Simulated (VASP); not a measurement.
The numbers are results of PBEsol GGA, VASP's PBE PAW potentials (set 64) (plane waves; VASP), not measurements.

VASP input:

**INCAR**
```
! general
SYSTEM              = C
PREC                = Accurate
ENCUT               = 620   ! plane-wave cut-off (eV)
LREAL               = .FALSE.
LASPH               = .TRUE.

! electronic loop
EDIFF               = 1E-6
NELM                = 100   ! most electronic steps
ALGO                = Normal   ! blocked Davidson

! smearing
ISMEAR              = 0   ! Gaussian
SIGMA               = 0.05

! functional
GGA                 = PS

! ions
IBRION              = 2
NSW                 = 30
ISIF                = 3   ! ions, shape and volume
EDIFFG              = -0.01   ! ionic stop

! output
LWAVE               = .FALSE.
LCHARG              = .FALSE.

! other
LATTICE_CONSTRAINTS = .FALSE. .FALSE. .TRUE.
```

**POSCAR**
```
C
1
    3.5562413456     0.0000000000     0.0000000000
    0.0000000000     2.5151673785     0.0000000000
    0.0000000000     0.0000000000     2.5115592088
C
4
Direct
  0.0000000000   1.0000000000   0.0000000000
  0.2500000000   1.0000000000   0.5000000000
  0.5000000000   0.5000000000   0.5000000000
  0.7500000000   0.5000000000   1.0000000000
```

### KPOINTS
```
Automatic mesh
0
Gamma
6 9 9
0 0 0
```

POTCAR, in this order: C (PBE.64 set). Program: vasp_std.

The run wrote:

### OUTCAR
```
 ion  position               nearest neighbor table
   1  0.000  0.000  0.000-   2 1.54   2 1.54   4 1.54   4 1.54
   2  0.250  0.000  0.500-   1 1.54   1 1.54   3 1.54   3 1.54
   3  0.500  0.500  0.500-   4 1.54   4 1.54   2 1.54   2 1.54
   4  0.750  0.500  0.000-   3 1.54   3 1.54   1 1.54   1 1.54
  LATTYP: Found a simple orthorhombic cell.
 ALAT       =     2.5115592088
 B/A-ratio  =     1.0014366254
 C/A-ratio  =     1.4159496352
 Subroutine PRICEL returns following result:
  LATTYP: Found a body centered orthorhombic cell.
 ALAT       =     2.5115592088
 B/A-ratio  =     1.0014366254
 C/A-ratio  =     1.4159496352
 Subroutine GETGRP returns: Found  8 space group operations
The static configuration has the point symmetry C_2v.
 The point group associated with its full space group is D_2h.
The dynamic configuration has the point symmetry C_2v.
 Subroutine INISYM returns: Found  8 space group operations
 Subroutine IBZKPT returns following result:
 Found    100 irreducible k-points:

 Following reciprocal coordinates:
            Coordinates               Weight
  0.000000  0.000000  0.000000      1.000000
...
```

File OSZICAR:
```
       N       E                     dE             d eps       ncg     rms          rms(c)
DAV:   1     0.372769959650E+02    0.37277E+02   -0.98130E+03  2400   0.152E+03
DAV:   2    -0.372157162044E+02   -0.74493E+02   -0.68693E+02  3504   0.232E+02
DAV:   3    -0.398509512612E+02   -0.26352E+01   -0.26172E+01  3144   0.413E+01
DAV:   4    -0.398731875064E+02   -0.22236E-01   -0.22204E-01  2980   0.421E+00
DAV:   5    -0.398735472943E+02   -0.35979E-03   -0.35962E-03  3040   0.485E-01    0.796E+00
DAV:   6    -0.388625744398E+02    0.10110E+01   -0.66535E-01  2636   0.648E+00    0.470E+00
DAV:   7    -0.385104437601E+02    0.35213E+00   -0.76184E-01  2720   0.709E+00    0.972E-01
DAV:   8    -0.385111596495E+02   -0.71589E-03   -0.13514E-02  2992   0.100E+00    0.356E-02
DAV:   9    -0.385111970916E+02   -0.37442E-04   -0.11027E-04  2888   0.102E-01    0.232E-02
DAV:  10    -0.385112137935E+02   -0.16702E-04   -0.11894E-05  2896   0.364E-02    0.306E-03
DAV:  11    -0.385112134548E+02    0.33869E-06   -0.43668E-07  2064   0.567E-03
   1 F= -.38511213E+02 E0= -.38511213E+02  d E =-.385112E+02
       N       E                     dE             d eps       ncg     rms          rms(c)
DAV:   1    -0.385112765656E+02   -0.62772E-04   -0.74149E-03  2904   0.847E-01    0.528E-02
DAV:   2    -0.385112285722E+02    0.47993E-04   -0.20522E-04  2920   0.137E-01    0.332E-02
DAV:   3    -0.385111990061E+02    0.29566E-04   -0.58665E-05  2932   0.769E-02    0.322E-03
DAV:   4    -0.385111991977E+02   -0.19165E-06   -0.44749E-06  2712   0.189E-02
   2 F= -.38511199E+02 E0= -.38511199E+02  d E =0.142571E-04
       N       E                     dE             d eps       ncg     rms          rms(c)
DAV:   1    -0.385112763110E+02   -0.77305E-04   -0.21197E-03  2884   0.453E-01    0.284E-02
DAV:   2    -0.385112627639E+02    0.13547E-04   -0.58015E-05  2900   0.729E-02    0.178E-02
DAV:   3    -0.385112546244E+02    0.81395E-05   -0.16754E-05  2908   0.411E-02    0.173E-03
DAV:   4    -0.385112547222E+02   -0.97767E-07   -0.12451E-06  2080   0.101E-02
   3 F= -.38511255E+02 E0= -.38511255E+02  d E =-.412674E-04
```

**OUTCAR**
```
------------------------ aborting loop because EDIFF is reached ----------------------------------------
  FORCE on cell =-STRESS in cart. coord.  units (eV):
  Direction    XX          YY          ZZ          XY          YZ          ZX
  --------------------------------------------------------------------------------------
  Total       -0.0786577     -0.1147706      0.0057666      0.0000000      0.0000000      0.0000000
  in kB       -5.6060613     -8.1798865      0.4109923      0.0000000      0.0000000      0.0000000
  external PRESSURE =      -4.4583185 kB  Pullay stress =       0.0000000 kB
  volume of cell :       22.48
      direct lattice vectors                 reciprocal lattice vectors
     3.556241346  0.000000000  0.000000000     0.281195763  0.000000000  0.000000000
     0.000000000  2.515167379  0.000000000     0.000000000  0.397587854  0.000000000
     0.000000000  0.000000000  2.513251706     0.000000000  0.000000000  0.397890907
 POSITION                                       TOTAL-FORCE (eV/Angst)
 -----------------------------------------------------------------------------------
      3.55611      0.00000      0.00000         0.006708     -0.000000      0.000000
      0.88919      0.00000      1.25663        -0.006708      0.000000      0.000000
      1.77799      1.25758      1.25663         0.006708     -0.000000      0.000000
      2.66731      1.25758      0.00000        -0.006708      0.000000      0.000000
 -----------------------------------------------------------------------------------
    total drift:                                0.000000      0.000000      0.000000
  FREE ENERGIE OF THE ION-ELECTRON SYSTEM (eV)
  ---------------------------------------------------
  free  energy   TOTEN  =       -38.5112547222 eV

  energy  without entropy=      -38.5112547222  energy(sigma->0) =      -38.51125472

 reached required accuracy - stopping structural energy minimisation
```
(Selected blocks of OUTCAR.)

File CONTCAR:
```
C
   1.00000000000000
     3.5562413456000002    0.0000000000000000    0.0000000000000000
     0.0000000000000000    2.5151673785000002    0.0000000000000000
     0.0000000000000000    0.0000000000000000    2.5132517064020550
  C
     4
Direct
     0.9999630834230289    0.0000000000000000    0.0000000000000000
     0.2500369165769711    0.0000000000000000    0.5000000000000000
     0.4999630834230289    0.5000000000000000    0.5000000000000000
     0.7500369165769711    0.5000000000000000    0.0000000000000000
```

OUTCAR:
```
 val. band max:        9.8453285064   @ k =   0.0000   0.0000   0.0000

 cond. band min:      13.8969730127   @ k =   0.0000   0.3333   0.3333


 Fermi energy:        10.0708991149

 k-point     1 :       0.0000    0.0000    0.0000
  band No.  band energies     occupation
      1     -11.8042      2.00000
      2      -3.0059      2.00000
      3      -2.9994      2.00000
      4       3.4399      2.00000
      5       3.4582      2.00000
      6       9.8368      2.00000
      7       9.8384      2.00000
      8       9.8453      2.00000
      9      14.4483      0.00000
     10      14.4812      0.00000
     11      15.3968      0.00000
     12      15.4073      0.00000

 k-point     2 :       0.1667    0.0000    0.0000
  band No.  band energies     occupation
      1     -11.5456      2.00000
      2      -5.5566      2.00000
      3      -0.2072      2.00000
      4       3.6924      2.00000
      5       3.7104      2.00000
      6       8.9045      2.00000
      7       8.9160      2.00000
      8       9.2295      2.00000
      9      13.9425      0.00000
     10      15.2034      0.00000
     11      15.5907      0.00000
     12      16.5510      0.00000

 k-point     3 :       0.3333    0.0000    0.0000
  band No.  band energies     occupation
      1     -10.7734      2.00000
      2      -7.7464      2.00000
      3       2.6468      2.00000
      4       4.4392      2.00000
      5       4.4567      2.00000
      6       7.2144      2.00000
      7       7.2291      2.00000
      8       7.6105      2.00000
      9      13.9009      0.00000
     10      14.7202      0.00000
     11      17.4364      0.00000
     12      18.8880      0.00000

 k-point     4 :       0.5000    0.0000    0.0000
  band No.  band energies     occupation
      1      -9.4991      2.00000
      2      -9.4991      2.00000
      3       5.3299      2.00000
      4       5.3299      2.00000
      5       5.6433      2.00000
      6       5.6433      2.00000
...
```

The compound is C in the diamond structure. This cell is a film held at an in-plane strain of +0 % and +0 %. Symmetry was kept, so distortions that lower it aren't found.
